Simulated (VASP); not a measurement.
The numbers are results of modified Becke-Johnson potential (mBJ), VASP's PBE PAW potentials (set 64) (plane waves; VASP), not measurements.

A VASP calculation is set up with these files.

KPOINTS:
```
Automatic mesh
0
Gamma
 7 7 5
```

INCAR:
```
SYSTEM = SnO
PREC = Accurate; ENCUT = 520; LREAL = F
LASPH = T
EDIFF = 1E-6; NELM = 200; ALGO = Normal
LMAXMIX = 4; LMIXTAU = T
ISMEAR = 0; SIGMA = 0.05
METAGGA = MBJ
ISIF = 0
LWAVE = F; LCHARG = F
```

File KPOINTS_OPT:
```
k-points along high-symmetry lines
11
Line-mode
Reciprocal
  0.000000   0.000000   0.000000 ! GAMMA
  0.000000   0.500000   0.000000 ! X

  0.000000   0.500000   0.000000 ! X
  0.500000   0.500000   0.000000 ! M

  0.500000   0.500000   0.000000 ! M
  0.000000   0.000000   0.000000 ! GAMMA

  0.000000   0.000000   0.000000 ! GAMMA
  0.000000   0.000000   0.500000 ! Z

  0.000000   0.000000   0.500000 ! Z
  0.000000   0.500000   0.500000 ! R

  0.000000   0.500000   0.500000 ! R
  0.500000   0.500000   0.500000 ! A

  0.500000   0.500000   0.500000 ! A
  0.000000   0.000000   0.500000 ! Z

  0.000000   0.500000   0.000000 ! X
  0.000000   0.500000   0.500000 ! R

  0.500000   0.500000   0.000000 ! M
  0.500000   0.500000   0.500000 ! A
```

File POSCAR:
```
SnO
1
    3.7683841663     0.0000000000     0.0000000000
    0.0000000000     3.7683841663    -0.0000000000
    0.0000000000     0.0000000000     4.5486386897
Sn O
2 2
Direct
  0.5000000000   1.0000000000   0.7449185198
  0.0000000000   0.5000000000   0.2550814802
  0.5000000000   0.5000000000   0.0000000000
  0.0000000000   0.0000000000   0.0000000000
```

POTCAR, in this order: Sn_d O (PBE.64 set). Program: vasp_std. Read from the step before: WAVECAR.

The run wrote:

File OSZICAR:
```
       N       E                     dE             d eps       ncg     rms          rms(c)
DAV:   1     0.597241405727E+03    0.59724E+03   -0.38678E+00  1816   0.195E+01    0.163E+00
DAV:   2     0.596871911967E+03   -0.36949E+00   -0.36420E+00  1656   0.212E+01    0.254E+00
DAV:   3     0.596704563129E+03   -0.16735E+00   -0.25049E-01  1920   0.384E+00    0.282E+00
DAV:   4     0.596872770581E+03    0.16821E+00   -0.34527E-01  1696   0.375E+00    0.311E+00
DAV:   5     0.597824000446E+03    0.95123E+00   -0.28229E-01  1656   0.348E+00    0.228E+00
DAV:   6     0.598730440541E+03    0.90644E+00   -0.17839E-01  1720   0.417E+00    0.183E+00
DAV:   7     0.598739873998E+03    0.94335E-02   -0.17063E-02  1632   0.145E+00    0.180E+00
DAV:   8     0.599418900150E+03    0.67903E+00   -0.33630E-02  1664   0.208E+00    0.136E+00
DAV:   9     0.599440824654E+03    0.21925E-01   -0.88611E-03  1840   0.904E-01    0.106E+00
DAV:  10     0.599420816321E+03   -0.20008E-01   -0.12957E-03  1624   0.247E-01    0.114E+00
DAV:  11     0.599618551222E+03    0.19773E+00   -0.26648E-02  1688   0.136E+00    0.596E-01
DAV:  12     0.599647136346E+03    0.28585E-01   -0.53746E-03  1920   0.561E-01    0.362E-01
DAV:  13     0.599708023252E+03    0.60887E-01   -0.58304E-03  1824   0.686E-01    0.151E-01
DAV:  14     0.599662754721E+03   -0.45269E-01   -0.22047E-03  1864   0.324E-01    0.516E-02
DAV:  15     0.599662413012E+03   -0.34171E-03   -0.72089E-04  1488   0.213E-01    0.635E-02
DAV:  16     0.599649101041E+03   -0.13312E-01   -0.10397E-04  1760   0.952E-02    0.621E-02
DAV:  17     0.599661798402E+03    0.12697E-01   -0.26547E-04  1664   0.133E-01    0.129E-02
DAV:  18     0.599655900130E+03   -0.58983E-02   -0.65322E-05  1504   0.627E-02    0.155E-02
DAV:  19     0.599658886238E+03    0.29861E-02   -0.11653E-05  1608   0.315E-02    0.845E-03
DAV:  20     0.599659615135E+03    0.72890E-03   -0.18612E-06  1064   0.171E-02    0.693E-03
DAV:  21     0.599662150834E+03    0.25357E-02   -0.18124E-06  1064   0.110E-02    0.551E-03
DAV:  22     0.599664259591E+03    0.21088E-02   -0.15083E-06   760   0.105E-02    0.241E-03
DAV:  23     0.599664883385E+03    0.62379E-03   -0.85140E-07   800   0.743E-03    0.153E-03
DAV:  24     0.599665609622E+03    0.72624E-03   -0.23417E-07   744   0.485E-03    0.981E-04
DAV:  25     0.599665557411E+03   -0.52211E-04   -0.73719E-08   736   0.303E-03    0.107E-03
DAV:  26     0.599666090801E+03    0.53339E-03   -0.60410E-08   744   0.319E-03    0.666E-04
DAV:  27     0.599666253873E+03    0.16307E-03   -0.23458E-08   728   0.163E-03    0.523E-04
DAV:  28     0.599666199958E+03   -0.53916E-04   -0.12299E-08   744   0.103E-03    0.424E-04
DAV:  29     0.599666180470E+03   -0.19488E-04   -0.37774E-09   736   0.614E-04    0.384E-04
DAV:  30     0.599666288207E+03    0.10774E-03   -0.65172E-09   744   0.845E-04    0.239E-04
DAV:  31     0.599666292426E+03    0.42192E-05   -0.37579E-09   728   0.554E-04    0.972E-05
DAV:  32     0.599666261310E+03   -0.31116E-04   -0.17441E-09   720   0.374E-04    0.623E-05
DAV:  33     0.599666267738E+03    0.64279E-05   -0.76093E-10   720   0.297E-04    0.299E-05
DAV:  34     0.599666244289E+03   -0.23449E-04   -0.48320E-10   720   0.205E-04    0.349E-05
DAV:  35     0.599666242984E+03   -0.13056E-05   -0.16032E-10   720   0.142E-04    0.351E-05
DAV:  36     0.599666249475E+03    0.64909E-05   -0.84675E-11   720   0.869E-05    0.208E-05
DAV:  37     0.599666250277E+03    0.80202E-06   -0.47067E-11   720   0.689E-05
   1 F= 0.59966625E+03 E0= 0.59966660E+03  d E =-.697872E-03
       N       E                     dE             ncg
       N       E                     dE             ncg
       N       E                     dE             ncg
       N       E                     dE             ncg
```

**OUTCAR**
```
------------------------ aborting loop because EDIFF is reached ----------------------------------------
  volume of cell :       64.59
      direct lattice vectors                 reciprocal lattice vectors
     3.768384166  0.000000000  0.000000000     0.265365726  0.000000000  0.000000000
     0.000000000  3.768384166  0.000000000     0.000000000  0.265365726  0.000000000
     0.000000000  0.000000000  4.548638690     0.000000000  0.000000000  0.219845995
 POSITION                                       TOTAL-FORCE (eV/Angst)
 -----------------------------------------------------------------------------------
      1.88419      0.00000      3.38837        -0.000000      0.000000     -7.443785
      0.00000      1.88419      1.16027         0.000000      0.000000      7.443785
      1.88419      1.88419      0.00000         0.000000      0.000000      0.000000
      0.00000      0.00000      0.00000        -0.000000     -0.000000      0.000000
 -----------------------------------------------------------------------------------
    total drift:                                0.000000      0.000000     -0.000000
  FREE ENERGIE OF THE ION-ELECTRON SYSTEM (eV)
  ---------------------------------------------------
  free  energy   TOTEN  =       599.6662502767 eV

  energy  without entropy=      599.6669481485  energy(sigma->0) =      599.66659921

     CMBJ =    1.0000

     CMBJA=   -0.0120

     CMBJB=    1.0230

     CMBJE=    0.5000

    CMBJ =    1.2969
```
(Selected blocks of OUTCAR.)

OUTCAR:
```
 val. band max:        8.7859705611   @ k =   0.4286   0.4286   0.0000

 cond. band min:       8.8361880844   @ k =   0.1429   0.0000   0.0000


 Fermi energy:         8.8257658798

 k-point     1 :       0.0000    0.0000    0.0000
  band No.  band energies     occupation
      1     -14.3031      2.00000
      2     -13.7420      2.00000
      3     -13.7281      2.00000
      4     -13.7281      2.00000
      5     -13.6308      2.00000
      6     -13.5871      2.00000
      7     -13.5844      2.00000
      8     -13.5844      2.00000
      9     -13.5593      2.00000
     10     -13.5528      2.00000
     11     -12.9869      2.00000
     12     -10.4838      2.00000
     13       1.0608      2.00000
     14       1.5284      2.00000
     15       1.9184      2.00000
     16       1.9184      2.00000
     17       4.5939      2.00000
     18       4.9270      2.00000
     19       4.9270      2.00000
     20       9.0568      0.00000
     21      11.9179      0.00000
     22      13.1515      0.00000
     23      13.1515      0.00000
     24      14.6690      0.00000

 k-point     2 :       0.1429    0.0000    0.0000
  band No.  band energies     occupation
      1     -14.2900      2.00000
      2     -13.7628      2.00000
      3     -13.7265      2.00000
      4     -13.7207      2.00000
      5     -13.7142      2.00000
      6     -13.6303      2.00000
      7     -13.5911      2.00000
      8     -13.5794      2.00000
      9     -13.5657      2.00000
     10     -13.5138      2.00000
     11     -12.7780      2.00000
     12     -10.5732      2.00000
     13       0.9177      2.00000
     14       1.5969      2.00000
     15       2.0498      2.00000
     16       2.0968      2.00000
     17       4.3544      2.00000
     18       4.7536      2.00000
     19       4.7662      2.00000
     20       8.8362      0.76816
     21      12.1793      0.00000
     22      12.4268      0.00000
     23      13.2997      0.00000
     24      15.1596      0.00000
...
```

mBJ is a potential without an energy functional, so only the levels count. Unless said otherwise, spin-orbit coupling is left out, though it shifts the bands of the heavy elements here.

The compound is SnO in the litharge structure. This cell is one point of a volume scan, at 0.94 of the reference volume. At this volume mBJ gives a metal: bands 20 and 21 overlap in energy and are partly filled. The "val. band max" and "cond. band min" lines only bracket the Fermi level on the mesh, and their difference is not a band gap.
